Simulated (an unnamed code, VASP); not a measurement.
**SiC ((10,0) SiC nanotube) in two plane-wave programs**

Wanted: the spread between two codes on one cell, functional and k mesh. Of the first pair: The structure shown is the start of the unnamed-code relaxation below; VASP solves that cell, so the two are compared at the walk's first step.

Program: the unnamed code. Level of theory: plane waves, with VASP 6.6.1 beside it; PBE. Results are calculated unless marked as measured.

**1. The structure**

The cell holds 40 atoms: 20 Si and 20 C. Cell: a = 16.669 Å, b = 16.669 Å, c = 5.370 Å, α = 90.0°, β = 90.0°, γ = 90.0°. Vacuum lies along a and b. The structure's axis is c.

**2. The unnamed code: relaxation, PBE**

The unnamed code runs on its default PAW (the set named soft_2) files.

The two programs are compared at the cell with which this relaxation starts, whose forces are those of its first step.

input.yaml

```yaml
crystal:
  lattice:
    - [16.669, 0.0, 0.0]
    - [0.0, 16.669, 0.0]
    - [0.0, 0.0, 5.37]
  atoms:
    - { symbol: Si, position: [0.203971444, 0.499993618, 0.0] }
    - { symbol: Si, position: [0.260506648, 0.673991086, 0.0] }
    - { symbol: Si, position: [0.260506648, 0.32599615, 0.0] }
    - { symbol: Si, position: [0.408517735, 0.781527435, 0.0] }
    - { symbol: Si, position: [0.5914695, 0.781527435, 0.0] }
    - { symbol: Si, position: [0.5914695, 0.2184598, 0.0] }
    - { symbol: Si, position: [0.739480587, 0.673991086, 0.0] }
    - { symbol: Si, position: [0.739480587, 0.32599615, 0.0] }
    - { symbol: Si, position: [0.796015791, 0.499993618, 0.0] }
    - { symbol: C, position: [0.203971444, 0.499993618, 0.333333333] }
    - { symbol: C, position: [0.260506648, 0.673991086, 0.333333333] }
    - { symbol: C, position: [0.260506648, 0.32599615, 0.333333333] }
    - { symbol: C, position: [0.408517735, 0.781527435, 0.333333333] }
    - { symbol: C, position: [0.408517735, 0.2184598, 0.333333333] }
    - { symbol: C, position: [0.5914695, 0.781527435, 0.333333333] }
    - { symbol: C, position: [0.5914695, 0.2184598, 0.333333333] }
    - { symbol: C, position: [0.739480587, 0.673991086, 0.333333333] }
    - { symbol: C, position: [0.739480587, 0.32599615, 0.333333333] }
    - { symbol: C, position: [0.796015791, 0.499993618, 0.333333333] }
    - { symbol: Si, position: [0.2184598, 0.5914695, 0.5] }
    - { symbol: Si, position: [0.2184598, 0.408517735, 0.5] }
    - { symbol: Si, position: [0.32599615, 0.739480587, 0.5] }
    - { symbol: Si, position: [0.32599615, 0.260506648, 0.5] }
    - { symbol: Si, position: [0.499993618, 0.796015791, 0.5] }
    - { symbol: Si, position: [0.499993618, 0.203971444, 0.5] }
    - { symbol: Si, position: [0.673991086, 0.739480587, 0.5] }
    - { symbol: Si, position: [0.673991086, 0.260506648, 0.5] }
    - { symbol: Si, position: [0.781527435, 0.5914695, 0.5] }
    - { symbol: Si, position: [0.781527435, 0.408517735, 0.5] }
    - { symbol: C, position: [0.2184598, 0.5914695, 0.833333333] }
    - { symbol: C, position: [0.2184598, 0.408517735, 0.833333333] }
    - { symbol: C, position: [0.32599615, 0.739480587, 0.833333333] }
    - { symbol: C, position: [0.32599615, 0.260506648, 0.833333333] }
    - { symbol: C, position: [0.499993618, 0.796015791, 0.833333333] }
    - { symbol: C, position: [0.499993618, 0.203971444, 0.833333333] }
    - { symbol: C, position: [0.673991086, 0.739480587, 0.833333333] }
    - { symbol: C, position: [0.673991086, 0.260506648, 0.833333333] }
    - { symbol: C, position: [0.781527435, 0.5914695, 0.833333333] }
    - { symbol: C, position: [0.781527435, 0.408517735, 0.833333333] }
    - { symbol: Si, position: [0.408517735, 0.2184598, 0.0] }
kpoints:
  mp_grid: { grid: [1, 1, 15] }
scf:
  occupations: { method: fermi_dirac, width: 0.05 }
hamiltonian:
  xc: pbe
relax:
  cell: { fix: [a, b, alpha, beta, gamma] }
  max_steps: 45
  f_tol: 0.03
```

Command:

```sh
dft run input.yaml --threads 4 --pin off --max-ram 16384MiB --backend cpu --events-out ev --progress --plain --runs-dir out
```

Numbers of over 12 decimals in the logs are rounded to 6 here.

What it wrote:

```text
Engine: dft, aarch64-unknown-linux-gnu
Pseudopotentials: kind: paw
Pseudopotential: Si, paw, valence charge 4, recommended cutoff 420 eV (normal), Si.paw
Pseudopotential: C, paw, valence charge 4, recommended cutoff 420 eV (normal), C.paw
Functional definition: PBE
  parameter kappa = 0.804
  parameter beta = 0.066725
  exchange = pbe_x(kappa = kappa, mu = beta*pi^2/3)
  correlation = pbe_c(beta = beta)
Crystal: 40 atoms, lattice volume = 1492.084 Å³
Basis set: ecut = 420 eV, 29081 PW (Γ), exchange–correlation on 240×240×72 points (8 copies of the dense FFT grid, shifted against one another)
Bands: 120, of which v1, the nominal top of the filled ones, is band 80 counted from 1 (79 counted from 0)
Symmetry: 8 space group operations
Space group: P42mc (ITA 105), of the structure as read, at distance tolerance 1.1e-4 Å
k-points: 8 of 15 (time reversal used)
Non-local potential: Si, projectors of the file, l = 0: 2, l = 1: 2, l = 2: 2
Non-local potential: C, projectors of the file, l = 0: 2, l = 1: 2, l = 2: 1
PAW form: soft (Blöchl's): semilocal exchange-correlation on the pseudo side does not see the compensation charge
PAW one-centre angular grid: Si, 110 points (default); XC on 64 Gauss nodes
PAW one-centre angular grid: C, 110 points (default); XC on 64 Gauss nodes
Initial density: superposition of atomic densities (neutral atoms: chi_scale 0, normalization atom), corrected by the library's trained network
Initial wavefunctions: pseudopotential atomic-orbital guess
Functional: x = pbe(κ = 0.804, μ = 0.219515), c = pbe(β = 0.066725)
SCF iter   1: F=—  HF=-17720.146696 eV  |F-HF|=—  |Δ(HF+E_count)|=         —  Δρ=1.74e-3  dr2=3.76e-2  ethr=1.77e-3  ⟨swp⟩=12.6  Hψ=6536  notcnv=0  defer=65
preconditioner: auto → Resta (q_TF=auto, 1.881 Å⁻¹)  ε∞=2.5  [insulator: Δε(μ)=1.653 eV  Ē_g=9.906 eV  σ=0.050 eV  W_gap=1.00  n_scr=158 (ndim 8)  ℏωp=12.2 eV  f_vac=0.521  D(μ)=0.00/eV (n_scr^D=0)  ε∞_Penn≈2.5  vacuum switching on, ρ_ref=7.1e-3 e/Å³]
SCF iter   2: F=—  HF=-17720.177857 eV  |F-HF|=—  |Δ(HF+E_count)|=   3.12e-2  Δρ=9.21e-4  dr2=9.81e-3  ethr=2.35e-5  ⟨swp⟩=2.1  Hψ=1737  notcnv=0  defer=190
SCF iter   3: F=—  HF=-17720.193962 eV  |F-HF|=—  |Δ(HF+E_count)|=   1.61e-2  Δρ=2.20e-4  dr2=1.57e-3  ethr=6.13e-6  ⟨swp⟩=2.0  Hψ=1371  notcnv=0  defer=190
SCF iter   4: F=—  HF=-17720.193945 eV  |F-HF|=—  |Δ(HF+E_count)|=   1.77e-5  Δρ=5.79e-5  dr2=7.36e-5  ethr=9.78e-7  ⟨swp⟩=2.0  Hψ=1173  notcnv=0  defer=190
SCF iter   5: F=—  HF=-17720.195113 eV  |F-HF|=—  |Δ(HF+E_count)|=   1.17e-3  Δρ=3.69e-5  dr2=2.64e-5  ethr=4.60e-8  ⟨swp⟩=2.0  Hψ=1411  notcnv=0  defer=201
SCF iter   6: F=—  HF=-17720.195111 eV  |F-HF|=—  |Δ(HF+E_count)|=   2.37e-6  Δρ=6.18e-6  dr2=5.84e-7  ethr=1.65e-8  ⟨swp⟩=2.0  Hψ=1368  notcnv=0  defer=208
SCF iter   7: F=—  HF=-17720.195112 eV  |F-HF|=—  |Δ(HF+E_count)|=   7.25e-7  Δρ=3.87e-6  dr2=4.11e-7  ethr=6.25e-11  ⟨swp⟩=5.2  Hψ=3531  notcnv=0
SCF iter   8: F=-17720.195112 eV  HF=-17720.195112 eV  |F-HF|=2.44e-9  |Δ(HF+E_count)|=   6.73e-8  Δρ=8.84e-7  dr2=1.67e-8  ethr=6.25e-11  ⟨swp⟩=3.0  Hψ=3544  notcnv=0
SCF 1 converged in 8 iterations: F = -17720.195112 eV  dr2 = 1.67e-8
  greatest PAW one-centre occupation: 0.652 electrons in one spin orbital (limit 2), on the C atom at site 34 (counted from 0), in its partial waves of l = 0
relax step   1: F+E_penalty+E_count = -17720.19511171 eV  Δ(F+E_penalty+E_count) = +0.000e0 eV  max|allowed force component| = 5.017e-1 eV/Å  Δτ_max = 0.0000 Å  P = +0.305 GPa  Ω = 1492.084 Å³  fix = [a, b, alpha, beta, gamma]  reactions: a +0.553, b +0.553 GPa  (8 SCF iters, dr2 threshold 1.00e-7 eV, accepted)
Crystal: 40 atoms, lattice volume = 1489.139 Å³
Basis set: ecut = 420 eV, 29033 PW (Γ), exchange–correlation on 240×240×72 points (8 copies of the dense FFT grid, shifted against one another)
Initial density: handed on by an earlier stage of this run
Initial wavefunctions: those handed on with the density
iter 1 solved again at ethr=1.01e-3 eV; its pass at ethr=3.10e-3 eV (dr2=1.62e0 eV) is discarded
SCF iter   1: F=—  HF=-17720.991510 eV  |F-HF|=—  |Δ(HF+E_count)|=         —  Δρ=6.79e-3  dr2=1.61e0  ethr=1.01e-3  ⟨swp⟩=3.1  Hψ=4995  notcnv=0
preconditioner: auto → Resta (q_TF=auto, 1.881 Å⁻¹)  ε∞=2.5  [insulator: Δε(μ)=1.750 eV  Ē_g=9.912 eV  σ=0.050 eV  W_gap=1.00  n_scr=158 (ndim 8)  ℏωp=12.2 eV  f_vac=0.520  D(μ)=0.00/eV (n_scr^D=0)  ε∞_Penn≈2.5  vacuum switching on, ρ_ref=7.1e-3 e/Å³]
SCF iter   2: F=—  HF=-17720.586471 eV  |F-HF|=—  |Δ(HF+E_count)|=   4.05e-1  Δρ=2.26e-3  dr2=3.28e-2  ethr=1.01e-3  ⟨swp⟩=3.8  Hψ=2109  notcnv=0  defer=1
SCF iter   3: F=—  HF=-17720.579004 eV  |F-HF|=—  |Δ(HF+E_count)|=   7.47e-3  Δρ=9.18e-4  dr2=4.79e-3  ethr=2.05e-5  ⟨swp⟩=2.0  Hψ=1649  notcnv=0  defer=21
[...]
preconditioner: auto → Resta (q_TF=auto, 1.882 Å⁻¹)  ε∞=2.5  [insulator: Δε(μ)=1.736 eV  Ē_g=9.933 eV  σ=0.050 eV  W_gap=1.00  n_scr=158 (ndim 8)  ℏωp=12.2 eV  f_vac=0.520  D(μ)=0.00/eV (n_scr^D=0)  ε∞_Penn≈2.5  vacuum switching on, ρ_ref=7.2e-3 e/Å³]
SCF iter   2: F=—  HF=-17720.599173 eV  |F-HF|=—  |Δ(HF+E_count)|=   9.97e-4  Δρ=4.80e-6  dr2=9.09e-8  ethr=1.84e-10  ⟨swp⟩=3.2  Hψ=2324  notcnv=0
[...]
SCF converged after 6 iterations
Free energy (F): -17720.599173 eV
Harris-Foulkes:  -17720.599173 eV  (|F-HF|=7.28e-11)
Internal energy: -17720.599173 eV  (E = F + TS)
E sigma→0 (E₀):  -17720.599173 eV
Entropy (-TS):   -0.000000 eV (-0.000 meV/atom)
Fermi energy:    -0.111454 eV
--- Per-component energies (eV) ---
  E_band       = -1060.194345
  E_kinetic    = 2628.583550
  E_local      = -19417.366716  (includes V_loc(G=0)·N_el)
  E_nonlocal   = 1052.617266
  E_hartree    = 8492.926870
  E_xc         = -2068.213836
  E_vxc        = -2128.071623  (∫ρ·V_xc dr)
  E_paw        = -12240.002308  (= ΣΔE_a)
  E_vpaw       = -181.810997  (= ΣTr[D̂ρ^β])
  E_aug_tail   = 0.000286  (compensation charges beyond the density's cutoff)
  E_ewald      = 3830.855716
  E_smearing   = -0.000000  (= −TS)
  E_closure    = 0.000000  (closes the sum)
  Σ components = -17720.599173   (vs F -17720.599173, Δ=0.00e0)
--- Forces (eV/Å), atoms counted from 1 ---
  atom   1  Si     0.00004497    -0.00000000     0.01557741
  atom   2  Si     0.00035896    -0.00030229     0.01572466
  atom   3  Si     0.00035896     0.00030229     0.01572466
  atom   4  Si    -0.00001773    -0.00002860     0.01566507
  atom   5  Si     0.00001773    -0.00002860     0.01566507
  atom   6  Si     0.00001773     0.00002860     0.01566507
  atom   7  Si    -0.00035896    -0.00030229     0.01572466
  atom   8  Si    -0.00035896     0.00030229     0.01572466
  atom   9  Si    -0.00004497    -0.00000000     0.01557741
  atom  10  C     -0.00402802     0.00000000    -0.01569508
  atom  11  C     -0.00337110     0.00251758    -0.01572084
  atom  12  C     -0.00337110    -0.00251758    -0.01572084
  atom  13  C     -0.00127112     0.00387860    -0.01560696
  atom  14  C     -0.00127112    -0.00387860    -0.01560696
  atom  15  C      0.00127112     0.00387860    -0.01560696
  atom  16  C      0.00127112    -0.00387860    -0.01560696
  atom  17  C      0.00337110     0.00251758    -0.01572084
  atom  18  C      0.00337110    -0.00251758    -0.01572084
  atom  19  C      0.00402802     0.00000000    -0.01569508
  atom  20  Si     0.00002860     0.00001773     0.01566507
  atom  21  Si     0.00002860    -0.00001773     0.01566507
  atom  22  Si     0.00030229    -0.00035896     0.01572466
  atom  23  Si     0.00030229     0.00035896     0.01572466
  atom  24  Si    -0.00000000    -0.00004497     0.01557741
[...]
atom  33  C     -0.00251758    -0.00337110    -0.01572084
  atom  34  C      0.00000000     0.00402802    -0.01569508
  atom  35  C      0.00000000    -0.00402802    -0.01569508
  atom  36  C      0.00251758     0.00337110    -0.01572084
  atom  37  C      0.00251758    -0.00337110    -0.01572084
  atom  38  C      0.00387860     0.00127112    -0.01560696
  atom  39  C      0.00387860    -0.00127112    -0.01560696
  atom  40  Si    -0.00001773     0.00002860     0.01566507
  max |Σ_I F_I| component: 2.47e-5 eV/Å
--- Stress (GPa, compression-positive) ---
        0.018046      -0.000000       0.000000
       -0.000000       0.018046       0.000000
        0.000000       0.000000      -0.037247
  P = ⅓ Tr σ = -0.0004 GPa (-0.004 kbar)
--- Relaxed structure (3 steps of the walk, 3 accepted, 1 SCFs on fresh bases) ---
  F+E_penalty+E_count = -17720.59917320 eV   max|allowed force component| = 1.572e-2 eV/Å   (the final SCF, on the basis selected at the relaxed cell)
  cell:  # Å, volume = 1487.2720 Å³
    - [16.669, 0, 0]
    - [0, 16.669, 0]
    - [0, 0, 5.352680]
  atoms:
    - { symbol: Si, position: [0.204993, 0.5, -0.000180443] }
    - { symbol: Si, position: [0.261336, 0.673399, -0.000181477] }
    - { symbol: Si, position: [0.261336, 0.326601, -0.000181477] }
    - { symbol: Si, position: [0.408838, 0.780569, -0.000180049] }
    - { symbol: Si, position: [0.591162, 0.780569, -0.000180049] }
    - { symbol: Si, position: [0.591162, 0.219431, -0.000180049] }
    - { symbol: Si, position: [0.738664, 0.673399, -0.000181477] }
    - { symbol: Si, position: [0.738664, 0.326601, -0.000181477] }
    - { symbol: Si, position: [0.795007, 0.5, -0.000180443] }
    - { symbol: C, position: [0.200029, 0.5, 0.333513] }
    - { symbol: C, position: [0.257323, 0.676315, 0.333514] }
    - { symbol: C, position: [0.257323, 0.323685, 0.333514] }
    - { symbol: C, position: [0.407305, 0.785289, 0.333514] }
    - { symbol: C, position: [0.407305, 0.214711, 0.333514] }
    - { symbol: C, position: [0.592695, 0.785289, 0.333514] }
    - { symbol: C, position: [0.592695, 0.214711, 0.333514] }
    - { symbol: C, position: [0.742677, 0.676315, 0.333514] }
    - { symbol: C, position: [0.742677, 0.323685, 0.333514] }
    - { symbol: C, position: [0.799971, 0.5, 0.333513] }
    - { symbol: Si, position: [0.219431, 0.591162, 0.499820] }
    - { symbol: Si, position: [0.219431, 0.408838, 0.499820] }
    - { symbol: Si, position: [0.326601, 0.738664, 0.499819] }
    - { symbol: Si, position: [0.326601, 0.261336, 0.499819] }
    - { symbol: Si, position: [0.5, 0.795007, 0.499820] }
    - { symbol: Si, position: [0.5, 0.204993, 0.499820] }
    - { symbol: Si, position: [0.673399, 0.738664, 0.499819] }
    - { symbol: Si, position: [0.673399, 0.261336, 0.499819] }
    - { symbol: Si, position: [0.780569, 0.591162, 0.499820] }
    - { symbol: Si, position: [0.780569, 0.408838, 0.499820] }
    - { symbol: C, position: [0.214711, 0.592695, 0.833514] }
    - { symbol: C, position: [0.214711, 0.407305, 0.833514] }
    - { symbol: C, position: [0.323685, 0.742677, 0.833514] }
    - { symbol: C, position: [0.323685, 0.257323, 0.833514] }
    - { symbol: C, position: [0.5, 0.799971, 0.833513] }
    - { symbol: C, position: [0.5, 0.200029, 0.833513] }
    - { symbol: C, position: [0.676315, 0.742677, 0.833514] }
    - { symbol: C, position: [0.676315, 0.257323, 0.833514] }
    - { symbol: C, position: [0.785289, 0.592695, 0.833514] }
    - { symbol: C, position: [0.785289, 0.407305, 0.833514] }
    - { symbol: Si, position: [0.408838, 0.219431, -0.000180049] }
```

Run time: 3 min. Hardware: 4 threads of Arm Neoverse V1, shared host; peak memory 3.6 GiB.

In the SCF lines HF is the Harris–Foulkes energy and dr2 the Hartree energy of the density residual, in eV; the loop may stop once dr2 is under the threshold and the program's other checks hold. Hψ counts applications of the Hamiltonian.

**3. VASP: single point, PBE, start cell, pair 1**

The same cell, functional, mesh and smearing now go to VASP, with its own data sets.

Lines of VASP's logs that name or quote its potential files are left out.

INCAR

```
SYSTEM = SiC
PREC = Accurate
ENCUT = 520
EDIFF = 1E-06
NELM = 120
ISMEAR = -1
SIGMA = 0.05
LREAL = Auto
ALGO = Normal
GGA = PE
NBANDS = 108
LORBIT = 11
LWAVE = .FALSE.
LCHARG = .FALSE.
ISIF = 2
LASPH = .TRUE.
GGA_COMPAT = .FALSE.
EFERMI = MIDGAP
KPAR = 4
```

POSCAR

```
SiC
1.0
   16.6690000000      0.0000000000      0.0000000000
    0.0000000000     16.6690000000      0.0000000000
    0.0000000000      0.0000000000      5.3700000000
Si C
20 20
Direct
    0.2039778031      0.5000000000      0.0000000000
    0.2605130482      0.6739974804      0.0000000000
    0.2605130482      0.3260025196      0.0000000000
    0.4085241466      0.7815338053      0.0000000000
    0.5914758534      0.7815338053      0.0000000000
    0.5914758534      0.2184661947      0.0000000000
    0.7394869518      0.6739974804      0.0000000000
    0.7394869518      0.3260025196      0.0000000000
    0.7960221969      0.5000000000      0.0000000000
    0.2184661947      0.5914758534      0.5000000000
    0.2184661947      0.4085241466      0.5000000000
    0.3260025196      0.7394869518      0.5000000000
    0.3260025196      0.2605130482      0.5000000000
    0.5000000000      0.7960221969      0.5000000000
    0.5000000000      0.2039778031      0.5000000000
    0.6739974804      0.7394869518      0.5000000000
    0.6739974804      0.2605130482      0.5000000000
    0.7815338053      0.5914758534      0.5000000000
    0.7815338053      0.4085241466      0.5000000000
    0.4085241466      0.2184661947      0.0000000000
    0.2039778031      0.5000000000      0.3333333333
    0.2605130482      0.6739974804      0.3333333333
    0.2605130482      0.3260025196      0.3333333333
    0.4085241466      0.7815338053      0.3333333333
    0.4085241466      0.2184661947      0.3333333333
    0.5914758534      0.7815338053      0.3333333333
    0.5914758534      0.2184661947      0.3333333333
    0.7394869518      0.6739974804      0.3333333333
    0.7394869518      0.3260025196      0.3333333333
    0.7960221969      0.5000000000      0.3333333333
    0.2184661947      0.5914758534      0.8333333333
    0.2184661947      0.4085241466      0.8333333333
    0.3260025196      0.7394869518      0.8333333333
    0.3260025196      0.2605130482      0.8333333333
    0.5000000000      0.7960221969      0.8333333333
    0.5000000000      0.2039778031      0.8333333333
    0.6739974804      0.7394869518      0.8333333333
    0.6739974804      0.2605130482      0.8333333333
    0.7815338053      0.5914758534      0.8333333333
    0.7815338053      0.4085241466      0.8333333333
```

KPOINTS

```
Automatic mesh
0
Gamma
1 1 15
0 0 0
```

Potentials, in the order of the species: Si and C (PBE family, release 64).

Command:

```sh
mpirun -np 4 vasp_std
```

What it wrote:

```text
[banner, memory and clock lines left out]
running    4 mpi-ranks, on    1 nodes
[...]
LDA part: xc-table for (Slater+PW92), standard interpolation
 POSCAR, INCAR and KPOINTS ok, starting setup
[...]
entering main loop
       N       E                     dE             d eps       ncg     rms          rms(c)
DAV:   1     0.104864711670E+04    0.10486E+04   -0.57954E+04  1736   0.113E+03
DAV:   2    -0.127738401235E+03   -0.11764E+04   -0.11254E+04  2436   0.238E+02
DAV:   3    -0.324403432582E+03   -0.19667E+03   -0.19428E+03  2184   0.934E+01
DAV:   4    -0.335879381702E+03   -0.11476E+02   -0.11435E+02  2328   0.260E+01
[...]
DAV:  20    -0.278212494884E+03   -0.18168E-04   -0.25007E-06  1544   0.227E-03    0.146E-03
DAV:  21    -0.278212496701E+03   -0.18164E-05   -0.51412E-07  1512   0.135E-03    0.413E-04
DAV:  22    -0.278212497108E+03   -0.40687E-06   -0.10058E-07  1224   0.735E-04
   1 F= -.27821250E+03 E0= -.27821250E+03  d E =-.446428E-07
```

Parts of OUTCAR (step 3):

```text
  Total        4.8554922      4.8554922     -2.0702292      0.0000000      0.0000000      0.0000000
  in kB        5.2137532      5.2137532     -2.2229804      0.0000000      0.0000000      0.0000000
  external PRESSURE =       2.7348420 kB  Pullay stress =       0.0000000 kB

 POSITION                                       TOTAL-FORCE (eV/Angst)
 -----------------------------------------------------------------------------------
      3.40011      8.33450      0.00000         0.402253      0.000000      0.153183
      4.34249     11.23486      0.00000         0.324963     -0.235905      0.153185
      4.34249      5.43414      0.00000         0.324963      0.235905      0.153185
      6.80969     13.02739      0.00000         0.121930     -0.381750      0.153885
      9.85931     13.02739      0.00000        -0.121930     -0.381750      0.153885
      9.85931      3.64161      0.00000        -0.121930      0.381750      0.153885
     12.32651     11.23486      0.00000        -0.324963     -0.235905      0.153185
     12.32651      5.43414      0.00000        -0.324963      0.235905      0.153185
     13.26889      8.33450      0.00000        -0.402253     -0.000000      0.153183
      3.64161      9.85931      2.68500         0.381750     -0.121930      0.153885
      3.64161      6.80969      2.68500         0.381750      0.121930      0.153885
      5.43414     12.32651      2.68500         0.235905     -0.324963      0.153185
      5.43414      4.34249      2.68500         0.235905      0.324963      0.153185
      8.33450     13.26889      2.68500        -0.000000     -0.402253      0.153183
[...]
-----------------------------------------------------------------------------------
    total drift:                               -0.000000     -0.000000     -0.012056

  FREE ENERGIE OF THE ION-ELECTRON SYSTEM (eV)
  ---------------------------------------------------
  free  energy   TOTEN  =      -278.2124971075 eV

  energy  without entropy=     -278.2124970629  energy(sigma->0) =     -278.21249709

[... 3 further parts left out ...]
[key lines of the parts left out:]
E-fermi :  -0.4492
```

The gap is read on the k-mesh alone, so it is an upper bound where the band edges lie off the mesh.

(Continued in part 2 of 2.)

[Lines on the potential files, build, host, timing and source positions are cut from VASP's logs without a mark.]

[Logs are printed without paths, hosts, clocks, repeated set-up lines and the standing remarks that a program may print on its own settings, such as how far it seeks lower states.]

[Hosts, paths, dates, database ids (printed as entryN), source tags and the programs' standing remarks are cut or masked in the printed files.]

[VASP runs that did not converge can be left out without a line of their own.]
